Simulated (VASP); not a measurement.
# Cr2O3 (Eskolaite) with AM05 + U: from relaxation to properties, part 7 of 10

What structure and properties does AM05 + U give Cr2O3 (Eskolaite), and how near are they to the measured ones? The start is a cell from a database of measured crystal structures.

VASP 6.6.1; AM05, DFT+U (Cr d 5 eV), spin-polarised from a ferromagnetic start; plane waves and PAW (Cr_pv, O).

Still holding for the runs below: The magnetic state follows from one typed start and may not be the lowest.

So far, gap on the k-mesh (eV): step 3 (full relaxation (AM05 + U)) 2.77; step 7 (total and projected DOS (AM05 + U)) 2.76. The relaxed cell has a = 5.051, c = 13.663 Å (conventional setting).

### 8. Zone-centre phonons (AM05 + U)

Zone-centre modes test whether the atoms sit at a minimum within this cell. IBRION = 6 takes the force constants from differences of forces between displaced cells, so the forces must be tight.

Contents of INCAR:

```
SYSTEM = Cr2O3
PREC = Accurate
ENCUT = 520
EDIFF = 1E-08
NELM = 100
ISMEAR = 0
SIGMA = 0.05
LREAL = .FALSE.
ALGO = Normal
GGA = AM
NBANDS = 64
ISPIN = 2
MAGMOM = 3.042 3.042 3.042 3.042 -0.098 -0.098 -0.098 -0.098 -0.098 -0.098
LDAU = .TRUE.
LDAUTYPE = 2
LDAUL = 2 -1
LDAUU = 5 0
LDAUJ = 0 0
LDAUPRINT = 1
LASPH = .TRUE.
LMAXMIX = 4
LORBIT = 11
LWAVE = .FALSE.
LCHARG = .FALSE.
KPAR = 8
IBRION = 6
NFREE = 2
POTIM = 0.015
ISIF = 2
NSW = 1
```

Contents of POSCAR:

```
Cr2O3
1.0
    2.5256403865      1.4581791570      4.5542155452
   -2.5256403865      1.4581791570      4.5542155452
    0.0000000000     -2.9163583140      4.5542155452
Cr O
4 6
Direct
    0.3496014528      0.3496014528      0.3496014528
    0.1503985472      0.1503985472      0.1503985472
    0.6503985472      0.6503985472      0.6503985472
    0.8496014528      0.8496014528      0.8496014528
    0.5506155540      0.9493844460      0.2500000000
    0.2500000000      0.5506155540      0.9493844460
    0.9493844460      0.2500000000      0.5506155540
    0.4493844460      0.0506155540      0.7500000000
    0.7500000000      0.4493844460      0.0506155540
    0.0506155540      0.7500000000      0.4493844460
```

Contents of KPOINTS:

```
Automatic mesh
0
Gamma
7 7 7
0 0 0
```

The projector-augmented-wave data sets are Cr_pv and O (PBE family, release 64).

On the command line:

```console
$ mpirun -np 8 vasp_std
```

Log:

```text
[... set-up lines as in an earlier step ...]
 entering main loop
       N       E                     dE             d eps       ncg     rms          rms(c)
DAV:   1     0.115999582624E+04    0.11600E+04   -0.44237E+04 11520   0.150E+03
DAV:   2     0.304338878081E+02   -0.11296E+04   -0.10390E+04 11424   0.478E+02
DAV:   3    -0.839101323175E+02   -0.11434E+03   -0.11027E+03 12392   0.162E+02
DAV:   4    -0.868951680466E+02   -0.29850E+01   -0.29671E+01 12648   0.270E+01
DAV:   5    -0.869646779713E+02   -0.69510E-01   -0.69413E-01 15944   0.348E+00    0.404E+01
DAV:   6    -0.759878296140E+02    0.10977E+02   -0.88012E+01 14040   0.623E+01    0.241E+01
DAV:   7    -0.774135190439E+02   -0.14257E+01   -0.15868E+01 13168   0.315E+01    0.159E+01
DAV:   8    -0.777592273777E+02   -0.34571E+00   -0.19877E+00 12472   0.602E+00    0.105E+01
DAV:   9    -0.778290493562E+02   -0.69822E-01   -0.41020E-01 13000   0.593E+00    0.268E+00
DAV:  10    -0.778338864106E+02   -0.48371E-02   -0.16191E-01 12096   0.305E+00    0.599E-01
DAV:  11    -0.778336235214E+02    0.26289E-03   -0.52970E-03 13104   0.464E-01    0.273E-01
DAV:  12    -0.778342856365E+02   -0.66212E-03   -0.59080E-04 12416   0.122E-01    0.155E-01
DAV:  13    -0.778345791597E+02   -0.29352E-03   -0.28906E-04 11928   0.101E-01    0.563E-02
DAV:  14    -0.778346039530E+02   -0.24793E-04   -0.60922E-05 12384   0.476E-02    0.169E-02
DAV:  15    -0.778346059149E+02   -0.19620E-05   -0.64943E-06 12192   0.148E-02    0.499E-03
DAV:  16    -0.778346071524E+02   -0.12375E-05   -0.12308E-06 12336   0.562E-03    0.381E-03
DAV:  17    -0.778346072865E+02   -0.13408E-06   -0.31175E-07 12272   0.320E-03    0.109E-03
DAV:  18    -0.778346074021E+02   -0.11559E-06   -0.70129E-08 11640   0.129E-03    0.614E-04
DAV:  19    -0.778346074041E+02   -0.20354E-08   -0.79338E-09  8048   0.532E-04
   1 F= -.77834607E+02 E0= -.77834607E+02  d E =-.982017E-26  mag=    12.0000
 Found     5 degrees of freedom:
 Finite differences POTIM= 0.01500 DOF=   5
 bond charge predicted
       N       E                     dE             d eps       ncg     rms          rms(c)
DAV:   1    -0.778196980556E+02    0.14909E-01   -0.76429E-01 57376   0.150E+01    0.642E-01
DAV:   2    -0.778312572251E+02   -0.11559E-01   -0.93838E-02 44432   0.153E+00    0.294E-01
DAV:   3    -0.778320942477E+02   -0.83702E-03   -0.20423E-03 48056   0.330E-01    0.121E-01
DAV:   4    -0.778321052688E+02   -0.11021E-04   -0.10793E-04 54632   0.775E-02    0.689E-02
DAV:   5    -0.778321217005E+02   -0.16432E-04   -0.18087E-05 55144   0.399E-02    0.257E-02
DAV:   6    -0.778321258858E+02   -0.41853E-05   -0.71270E-06 50000   0.177E-02    0.119E-02
DAV:   7    -0.778321264002E+02   -0.51436E-06   -0.10104E-06 51024   0.730E-03    0.462E-03
DAV:   8    -0.778321265305E+02   -0.13027E-06   -0.33891E-07 54032   0.451E-03    0.276E-03
DAV:   9    -0.778321266061E+02   -0.75654E-07   -0.99899E-08 46952   0.214E-03    0.173E-03
DAV:  10    -0.778321266529E+02   -0.46792E-07   -0.43474E-08 41640   0.144E-03    0.112E-03
DAV:  11    -0.778321266820E+02   -0.29051E-07   -0.15636E-08 31736   0.115E-03    0.584E-04
DAV:  12    -0.778321266882E+02   -0.62246E-08   -0.10867E-08 30664   0.689E-04
   2 F= -.77832127E+02 E0= -.77832127E+02  d E =-.118310E-25  mag=    12.0000
[... from here on, the cycles between the ionic steps are left out ...]
   3 F= -.77832108E+02 E0= -.77832108E+02  d E =-.314897E-25  mag=    12.0000
   4 F= -.77832088E+02 E0= -.77832088E+02  d E =-.258883E-25  mag=    12.0000
   5 F= -.77832262E+02 E0= -.77832262E+02  d E =-.457534E-26  mag=    12.0000
   6 F= -.77832826E+02 E0= -.77832826E+02  d E =-.640798E-25  mag=    12.0000
   7 F= -.77832732E+02 E0= -.77832732E+02  d E =-.680235E-26  mag=    12.0000
   8 F= -.77833006E+02 E0= -.77833006E+02  d E =-.522356E-26  mag=    12.0000
   9 F= -.77833006E+02 E0= -.77833006E+02  d E =-.967852E-24  mag=    12.0000
  10 F= -.77833109E+02 E0= -.77833109E+02  d E =-.263284E-24  mag=    12.0000
 Finite differences progress:
  Degree of freedom:   5/  5
  Displacement:        1/  2
  Total:               9/ 10
 bond charge predicted
       N       E                     dE             d eps       ncg     rms          rms(c)
DAV:   1    -0.778299149200E+02    0.31943E-02   -0.28935E+00 44728   0.586E+00    0.377E-01
DAV:   2    -0.778335278177E+02   -0.36129E-02   -0.46672E-02 51416   0.125E+00    0.313E-01
DAV:   3    -0.778332130326E+02    0.31479E-03   -0.13025E-03 50752   0.398E-01    0.201E-01
DAV:   4    -0.778330862239E+02    0.12681E-03   -0.54758E-04 50488   0.116E-01    0.796E-02
DAV:   5    -0.778330996456E+02   -0.13422E-04   -0.15115E-04 53368   0.115E-01    0.315E-02
DAV:   6    -0.778331037608E+02   -0.41151E-05   -0.21502E-05 48712   0.338E-02    0.210E-02
DAV:   7    -0.778331069275E+02   -0.31667E-05   -0.51408E-06 51880   0.167E-02    0.101E-02
DAV:   8    -0.778331083137E+02   -0.13863E-05   -0.17817E-06 50536   0.931E-03    0.618E-03
DAV:   9    -0.778331087936E+02   -0.47988E-06   -0.31002E-07 49008   0.387E-03    0.398E-03
DAV:  10    -0.778331091914E+02   -0.39781E-06   -0.16120E-07 50512   0.402E-03    0.147E-03
DAV:  11    -0.778331092507E+02   -0.59288E-07   -0.11778E-07 43192   0.211E-03    0.840E-04
DAV:  12    -0.778331092627E+02   -0.11954E-07   -0.19800E-08 32736   0.813E-04    0.472E-04
DAV:  13    -0.778331092659E+02   -0.32687E-08   -0.43641E-09 25080   0.510E-04
  11 F= -.77833109E+02 E0= -.77833109E+02  d E =-.126889E-25  mag=    12.0000
 Finite differences progress:
  Degree of freedom:   5/  5
  Displacement:        2/  2
  Total:              10/ 10
```

It took 29 min on 8 MPI ranks of Intel Xeon Platinum 8375C at 2.90GHz (Ice Lake), shared host; peak memory 18 GiB; 3.3 h of CPU time.

OUTCAR, selected parts (step 8):

```text
   NELECT =      84.0000    total number of electrons

atom =   1  type =  1  l = 2

 onsite density matrix

spin component  1

  0.7405 -0.2893 -0.0000  0.0667  0.0000
 -0.2893  0.5309  0.0000 -0.0002  0.0668
 -0.0000  0.0000  0.9584  0.0005 -0.0003
  0.0667 -0.0002  0.0005  0.5298  0.2897
  0.0000  0.0668 -0.0003  0.2897  0.7406

spin component  2

  0.0919  0.0674  0.0001 -0.0125 -0.0001
  0.0674  0.1335 -0.0000  0.0000 -0.0125
  0.0001 -0.0000  0.0490  0.0000  0.0001
 -0.0125  0.0000  0.0000  0.1324 -0.0664
 -0.0001 -0.0125  0.0001 -0.0664  0.0914

 occupancies and eigenvectors

  o =  0.0411  v =  0.0000  0.0000  0.0000  0.0000  0.0000 -0.8010  0.5761  0.0080 -0.1518 -0.0579      0.0000  0.0000  0.0000  0.0000  0.0000  0.0000  0.0000  0.0000  0.0000  0.0000
  o =  0.0413  v =  0.0000  0.0000  0.0000  0.0000  0.0000 -0.0583  0.1514 -0.0141  0.5759  0.8011      0.0000  0.0000  0.0000  0.0000  0.0000  0.0000  0.0000  0.0000  0.0000  0.0000
  o =  0.0490  v =  0.0000  0.0000  0.0000  0.0000  0.0000  0.0054 -0.0026  0.9999  0.0096  0.0116      0.0000  0.0000  0.0000  0.0000  0.0000  0.0000  0.0000  0.0000  0.0000  0.0000
  o =  0.1825  v =  0.0000  0.0000  0.0000  0.0000  0.0000  0.0818 -0.0384  0.0003 -0.8023  0.5900      0.0000  0.0000  0.0000  0.0000  0.0000  0.0000  0.0000  0.0000  0.0000  0.0000
  o =  0.1843  v =  0.0000  0.0000  0.0000  0.0000  0.0000 -0.5901 -0.8023 -0.0002  0.0380  0.0813      0.0000  0.0000  0.0000  0.0000  0.0000  0.0000  0.0000  0.0000  0.0000  0.0000
  o =  0.3197  v = -0.0370  0.1321 -0.0010  0.8060 -0.5758  0.0000  0.0000  0.0000  0.0000  0.0000      0.0000  0.0000  0.0000  0.0000  0.0000  0.0000  0.0000  0.0000  0.0000  0.0000
  o =  0.3209  v =  0.5764  0.8056  0.0001 -0.1321 -0.0371  0.0000  0.0000  0.0000  0.0000  0.0000      0.0000  0.0000  0.0000  0.0000  0.0000  0.0000  0.0000  0.0000  0.0000  0.0000
  o =  0.9506  v =  0.8152 -0.5553 -0.0068  0.1589  0.0427  0.0000  0.0000  0.0000  0.0000  0.0000      0.0000  0.0000  0.0000  0.0000  0.0000  0.0000  0.0000  0.0000  0.0000  0.0000
  o =  0.9506  v =  0.0426 -0.1590  0.0082 -0.5546 -0.8156  0.0000  0.0000  0.0000  0.0000  0.0000      0.0000  0.0000  0.0000  0.0000  0.0000  0.0000  0.0000  0.0000  0.0000  0.0000
  o =  0.9584  v =  0.0051 -0.0024  0.9999  0.0064  0.0064  0.0000  0.0000  0.0000  0.0000  0.0000      0.0000  0.0000  0.0000  0.0000  0.0000  0.0000  0.0000  0.0000  0.0000  0.0000

atom =   2  type =  1  l = 2

 onsite density matrix

spin component  1

  0.7401  0.2899 -0.0000  0.0667  0.0000
  0.2899  0.5301 -0.0000 -0.0002  0.0666
 -0.0000 -0.0000  0.9584  0.0006  0.0003
  0.0667 -0.0002  0.0006  0.5314 -0.2894
  0.0000  0.0666  0.0003 -0.2894  0.7400

spin component  2

  0.0920 -0.0670  0.0001 -0.0125 -0.0001
 -0.0670  0.1335  0.0000  0.0000 -0.0125
  0.0001  0.0000  0.0493  0.0000 -0.0001
 -0.0125  0.0000  0.0000  0.1347  0.0680
 -0.0001 -0.0125 -0.0001  0.0680  0.0926

 occupancies and eigenvectors

  o =  0.0414  v =  0.0000  0.0000  0.0000  0.0000  0.0000  0.0541  0.1479  0.0146 -0.5768  0.8014      0.0000  0.0000  0.0000  0.0000  0.0000  0.0000  0.0000  0.0000  0.0000  0.0000
  o =  0.0416  v =  0.0000  0.0000  0.0000  0.0000  0.0000 -0.8017 -0.5767  0.0085 -0.1474  0.0543      0.0000  0.0000  0.0000  0.0000  0.0000  0.0000  0.0000  0.0000  0.0000  0.0000
  o =  0.0493  v =  0.0000  0.0000  0.0000  0.0000  0.0000  0.0058  0.0028  0.9999  0.0100 -0.0119      0.0000  0.0000  0.0000  0.0000  0.0000  0.0000  0.0000  0.0000  0.0000  0.0000
  o =  0.1840  v =  0.0000  0.0000  0.0000  0.0000  0.0000 -0.5898  0.8026 -0.0002  0.0384 -0.0807      0.0000  0.0000  0.0000  0.0000  0.0000  0.0000  0.0000  0.0000  0.0000  0.0000
  o =  0.1859  v =  0.0000  0.0000  0.0000  0.0000  0.0000  0.0802  0.0380  0.0004 -0.8025 -0.5900      0.0000  0.0000  0.0000  0.0000  0.0000  0.0000  0.0000  0.0000  0.0000  0.0000
[...]
1.766394  0.143125  7.969877     0.323725   -0.252940   -0.221172
      1.007147 -1.458179  5.692769    -0.114379   -0.000001    0.000001
      0.759247  1.601304  5.692769     0.323724    0.252940    0.221172
     -1.766394 -0.143125  5.692769     0.323725   -0.252940   -0.221172

   6 f  =   17.241985 THz   108.334589 2PiTHz  575.130725 cm-1    71.307090 meV
             X         Y         Z           dx          dy          dz
      0.000000  0.000000  4.776481    -0.062288    0.147937    0.000000
      0.000000  0.000000  2.054842     0.062289    0.147937    0.000000
      0.000000  0.000000  8.886166    -0.062288    0.147937    0.000000
      0.000000  0.000000 11.607804     0.062289    0.147937    0.000000
     -1.007147  1.458179  7.969877     0.000000   -0.469760    0.255388
     -0.759247 -1.601304  7.969877    -0.252940   -0.031656   -0.127694
      1.766394  0.143125  7.969877     0.252939   -0.031655   -0.127693
      1.007147 -1.458179  5.692769     0.000000   -0.469760    0.255388
      0.759247  1.601304  5.692769    -0.252940   -0.031656   -0.127694
     -1.766394 -0.143125  5.692769     0.252939   -0.031655   -0.127693

   7 f  =   16.635889 THz   104.526376 2PiTHz  554.913541 cm-1    68.800480 meV
             X         Y         Z           dx          dy          dz
      0.000000  0.000000  4.776481     0.000000    0.000000    0.124314
      0.000000  0.000000  2.054842     0.000000   -0.000000   -0.124314
      0.000000  0.000000  8.886166    -0.000000   -0.000000   -0.124314
      0.000000  0.000000 11.607804    -0.000000    0.000000    0.124314
     -1.007147  1.458179  7.969877     0.395429   -0.000000    0.000000
     -0.759247 -1.601304  7.969877    -0.197714    0.342451    0.000000
      1.766394  0.143125  7.969877    -0.197714   -0.342451   -0.000000
      1.007147 -1.458179  5.692769    -0.395429   -0.000000    0.000000
      0.759247  1.601304  5.692769     0.197714   -0.342451   -0.000000
     -1.766394 -0.143125  5.692769     0.197714    0.342451    0.000000

   8 f  =   16.104368 THz   101.186730 2PiTHz  537.183902 cm-1    66.602285 meV
             X         Y         Z           dx          dy          dz
      0.000000  0.000000  4.776481     0.220239   -0.019497    0.000000
      0.000000  0.000000  2.054842     0.220240    0.019489   -0.000000
      0.000000  0.000000  8.886166     0.220239   -0.019497    0.000000
      0.000000  0.000000 11.607804     0.220240    0.019489   -0.000000
     -1.007147  1.458179  7.969877    -0.515879    0.000000   -0.000001
     -0.759247 -1.601304  7.969877    -0.138886    0.217666   -0.037213
      1.766394  0.143125  7.969877    -0.138878   -0.217653    0.037214
      1.007147 -1.458179  5.692769    -0.515879    0.000000   -0.000001
      0.759247  1.601304  5.692769    -0.138886    0.217666   -0.037213
     -1.766394 -0.143125  5.692769    -0.138878   -0.217653    0.037214

   9 f  =   16.104368 THz   101.186730 2PiTHz  537.183902 cm-1    66.602285 meV
             X         Y         Z           dx          dy          dz
      0.000000  0.000000  4.776481    -0.019497   -0.220239    0.000000
      0.000000  0.000000  2.054842     0.019489   -0.220240    0.000000
      0.000000  0.000000  8.886166    -0.019497   -0.220239    0.000000
      0.000000  0.000000 11.607804     0.019489   -0.220240    0.000000
     -1.007147  1.458179  7.969877     0.000009    0.013216   -0.042971
     -0.759247 -1.601304  7.969877    -0.217657    0.390210    0.021486
      1.766394  0.143125  7.969877     0.217662    0.390217    0.021485
      1.007147 -1.458179  5.692769     0.000009    0.013216   -0.042971
      0.759247  1.601304  5.692769    -0.217657    0.390210    0.021486
     -1.766394 -0.143125  5.692769     0.217662    0.390217    0.021485
    [... 270 further lines ...]
      1.007147 -1.458179  5.692769    -0.228979   -0.015410   -0.000001
      0.759247  1.601304  5.692769    -0.229005   -0.015423    0.000020
     -1.766394 -0.143125  5.692769    -0.229003   -0.015394   -0.000018

 ELASTIC MODULI CONTR FROM IONIC RELAXATION (kBar)
 Direction    XX          YY          ZZ          XY          YZ          ZX
 --------------------------------------------------------------------------------
 XX        -441.5069    256.0476    107.7485      0.0000    -64.8788      0.0000
 YY         256.0476   -441.5069    107.7485     -0.0000     64.8788     -0.0000
 ZZ         107.7485    107.7485   -484.1283      0.0000     -0.0000      0.0000
 XY           0.0000     -0.0000      0.0000   -348.7772      0.0000    -64.8807
 YZ         -64.8788     64.8788     -0.0000      0.0000   -210.3242      0.0000
 ZX           0.0000     -0.0000      0.0000    -64.8807      0.0000   -210.3444
 --------------------------------------------------------------------------------

[... 10 parts as in an earlier step ...]

[... 13 further parts left out ...]
[key lines of the parts left out:]
E-fermi :   5.5574
```

CONTCAR:

```
Cr2O3
   1.00000000000000
     2.5256403865000001    1.4581791570000000    4.5542155451999999
    -2.5256403865000001    1.4581791570000000    4.5542155451999999
     0.0000000000000000   -2.9163583140000000    4.5542155451999999
  Cr              O
     4     6
Direct
     0.3496014528000018    0.3496014528000018    0.3496014528000018
     0.1503985471999982    0.1503985471999982    0.1503985471999982
     0.6503985471999982    0.6503985471999982    0.6503985471999982
     0.8496014528000018    0.8496014528000018    0.8496014528000018
     0.5495176700833537    0.9482865620833605    0.2489021160833572
     0.2500000000000000    0.5506155539999966    0.9493844460000034
     0.9493844460000034    0.2500000000000000    0.5506155539999966
     0.4493844460000034    0.0506155539999966    0.7500000000000000
     0.7500000000000000    0.4493844460000034    0.0506155539999966
     0.0506155539999966    0.7500000000000000    0.4493844460000034
```

The last energy, forces, stress and levels in OUTCAR belong to the last displaced cell, not to the cell of POSCAR.

Numbers from this step:

```
bands                     : 64
irreducible k-points      : 44
pressure of the cell      : 0.1069 GPa
largest force of the cell : 0.007585 eV/Å
```

Transverse limit, no LO-TO splitting. The modes at Γ (shares of kinetic energy by element, %):

```
mode  frequency (cm⁻¹)  symmetry  Cr %  O %
   1              -0.1  acoustic    68   32
   2              -0.1  acoustic    68   32
   3               0.0  acoustic    68   32
   4             249.8       A2g    94    6
   5             296.1        Eu    96    4
   6             296.1        Eu    96    4
   7             325.6        Eg    76   24
   8             325.6        Eg    76   24
   9             328.8       A1g    94    6
  10             350.1        Eg    37   63
  11             350.1        Eg    37   63
  12             384.5       A2u    11   89
  13             401.6        Eg    81   19
  14             401.6        Eg    81   19
  15             430.6        Eu     6   94
  16             430.6        Eu     6   94
  17             433.7       A1u   100    0
  18             442.8       A2g     6   94
  19             504.2        Eg     1   99
  20             504.2        Eg     1   99
  21             519.1       A2u    21   79
  22             537.2        Eu    20   80
  23             537.2        Eu    20   80
  24             554.9       A1g     6   94
  25             575.1        Eu    10   90
  26             575.1        Eu    10   90
  27             596.0        Eg     5   95
  28             596.0        Eg     5   95
  29             608.9       A1u     0  100
  30             639.4       A2g     0  100
```

Displacements in mode 4 (249.8 cm⁻¹), the largest set to 1:
```
Cr1  0.00  0.00  1.00
Cr2  0.00  0.00  1.00
Cr3  0.00  0.00 -1.00
Cr4  0.00  0.00 -1.00
O5   0.00  0.35  0.15
O6  -0.30 -0.17  0.15
O7   0.30 -0.17  0.15
O8   0.00 -0.35 -0.15
O9   0.30  0.17 -0.15
O10 -0.30  0.17 -0.15
```

Displacements in mode 30 (639.4 cm⁻¹), the largest set to 1:
```
Cr1  0.00  0.00 -0.05
Cr2  0.00  0.00 -0.05
Cr3  0.00  0.00  0.05
Cr4  0.00  0.00  0.05
O5   0.00  0.75 -1.00
O6  -0.65 -0.37 -1.00
O7   0.65 -0.37 -1.00
O8   0.00 -0.75  1.00
O9   0.65  0.37  1.00
O10 -0.65  0.37  1.00
```

The three acoustic modes lie within 0.1 cm⁻¹ of zero, and all others are real. By the characters of their eigenvectors the optical modes sort into (cm⁻¹) Raman active: Eg 326, A1g 329, Eg 350, Eg 402, Eg 504, A1g 555, Eg 596; infrared active: Eu 296, A2u 384, Eu 431, A2u 519, Eu 537, Eu 575; silent: A2g 250, A1u 434, A2g 443, A1u 609, A2g 639. With a centre of inversion no mode is active in both.

(Part 7 of 10 ends here.)

[Lines on the potential files, build, host, timing and source positions are cut from VASP's logs without a mark.]

[Logs are printed without paths, hosts, clocks, repeated set-up lines and the standing remarks that a program may print on its own settings, such as how far it seeks lower states.]

[Hosts, paths, dates, database ids (printed as entryN), source tags and the programs' standing remarks are cut or masked in the printed files.]

[A measured line is paired with the nearest computed mode of its activity, which favours agreement.]

[In band tables of VASP the shares of atoms and orbitals are scaled to a sum of 1 inside the atoms' spheres.]
